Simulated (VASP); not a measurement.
All values below come from revPBE GGA, VASP's PBE PAW potentials (set 64) (plane waves; VASP 6.6.1).

A VASP calculation is set up with these files.

### POSCAR
```
NiSb
1.0
  1.9977993453  -3.4602901408   0.0000000000
  1.9977993453   3.4602901408   0.0000000000
  0.0000000000   0.0000000000   5.2035887677
Ni Sb
2 2
Direct
  0.0000000000   0.0000000000   0.5000000000
  0.0000000000   0.0000000000   0.0000000000
  0.3333330000   0.6666670000   0.2500000000
  0.6666670000   0.3333330000   0.7500000000
```

File KPOINTS:
```
k-points along high-symmetry lines
10
Line-mode
Reciprocal
  0.000000   0.000000   0.000000 ! GAMMA
 -0.000000   0.500000   0.000000 ! M

 -0.000000   0.500000   0.000000 ! M
 -0.333333   0.666667   0.000000 ! K

 -0.333333   0.666667   0.000000 ! K
  0.000000   0.000000   0.000000 ! GAMMA

  0.000000   0.000000   0.000000 ! GAMMA
  0.000000   0.000000   0.500000 ! A

  0.000000   0.000000   0.500000 ! A
 -0.000000   0.500000   0.500000 ! L

 -0.000000   0.500000   0.500000 ! L
 -0.333333   0.666667   0.500000 ! H

 -0.333333   0.666667   0.500000 ! H
  0.000000   0.000000   0.500000 ! A

 -0.000000   0.500000   0.500000 ! L
 -0.000000   0.500000   0.000000 ! M

 -0.333333   0.666667   0.500000 ! H
 -0.333333   0.666667   0.000000 ! K
```

INCAR:
```
ISMEAR=0   ! Gaussian
ICHARG=11   ! fixed density
LWAVE=.FALSE.
LMAXMIX=4
ALGO=Normal   ! blocked Davidson
EDIFF=1E-7   ! SCF stop (eV)
GGA=RE   ! revPBE
LASPH=.TRUE.   ! aspherical one-centre terms
SYSTEM=NiSb
ENCUT=520   ! plane-wave cut-off (eV)
LORBIT=11   ! lm-projected
LREAL=.FALSE.
SIGMA=0.05   ! width (eV)
NELM=100
PREC=Accurate
LCHARG=.FALSE.
```

POTCAR, in this order: Ni Sb (PBE.64 set). Program: vasp_std. Read from the step before: CHGCAR.

The resulting files:

File OSZICAR:
```
       N       E                     dE             d eps       ncg     rms          rms(c)
DAV:   1     0.165903640250E+03    0.16590E+03   -0.12799E+04  3420   0.163E+03
DAV:   2    -0.987818368053E+01   -0.17578E+03   -0.17106E+03  3450   0.321E+02
DAV:   3    -0.182437009967E+02   -0.83655E+01   -0.80797E+01  4021   0.842E+01
DAV:   4    -0.184546002968E+02   -0.21090E+00   -0.20839E+00  3776   0.121E+01
DAV:   5    -0.184611936696E+02   -0.65934E-02   -0.65912E-02  4284   0.227E+00
DAV:   6    -0.184614383976E+02   -0.24473E-03   -0.24472E-03  4406   0.359E-01
DAV:   7    -0.184614425910E+02   -0.41935E-05   -0.41932E-05  4485   0.412E-02
DAV:   8    -0.184614427049E+02   -0.11384E-06   -0.11333E-06  3103   0.449E-03
DAV:   9    -0.184614427126E+02   -0.77275E-08   -0.80892E-08  2363   0.137E-03
   1 F= -.18461443E+02 E0= -.18458932E+02  d E =-.502133E-02
```

### OUTCAR
```
 val. band max:        9.5681489839   @ k =  -0.0370   0.0741   0.5000

 cond. band min:       9.5921077288   @ k =   0.0000   0.3333   0.0000



 k-point     1 :       0.0000    0.0000    0.0000
  band No.  band energies     occupation
      1      -3.1617      2.00000
      2       1.0924      2.00000
      3       3.4790      2.00000
      4       5.7269      2.00000
      5       5.7270      2.00000
      6       6.4785      2.00000
      7       7.0335      2.00000
      8       7.0335      2.00000
      9       7.4546      2.00000
     10       7.4546      2.00000
     11       8.1814      2.00000
     12       8.1814      2.00000
     13       9.3910      2.00000
     14       9.9789      0.00000
     15       9.9790      0.00000
     16      11.7638      0.00000
     17      11.7638      0.00000
     18      12.5061      0.00000
     19      13.2385      0.00000

 k-point     2 :       0.0000    0.0556    0.0000
  band No.  band energies     occupation
      1      -3.1247      2.00000
      2       1.0910      2.00000
      3       3.5209      2.00000
      4       5.7192      2.00000
      5       5.7346      2.00000
      6       6.4653      2.00000
      7       7.0045      2.00000
      8       7.0178      2.00000
      9       7.4323      2.00000
     10       7.4614      2.00000
     11       8.1791      2.00000
     12       8.1815      2.00000
     13       9.3801      2.00000
     14       9.6499      0.06867
     15       9.8318      0.00000
     16      11.4972      0.00000
     17      11.8995      0.00000
     18      12.9842      0.00000
     19      13.1845      0.00000

 k-point     3 :       0.0000    0.1111    0.0000
  band No.  band energies     occupation
      1      -3.0142      2.00000
      2       1.0841      2.00000
      3       3.6458      2.00000
      4       5.6891      2.00000
      5       5.7574      2.00000
      6       6.4149      2.00000
      7       6.9194      2.00000
      8       6.9734      2.00000
...
```

The density is held fixed in this step, so its total energy and stress have no physical meaning. Unless said otherwise, spin-orbit coupling is left out, though it shifts the bands of the heavy elements here.

The compound is NiSb in the NiAs type structure. It was relaxed first. The run is not spin-polarised, so no magnetic state was tried. The result is a metal: the number of filled bands changes from one k-point to another, so the printed band maximum and minimum are only the levels next to the Fermi level on this path, and their difference is not a band gap.
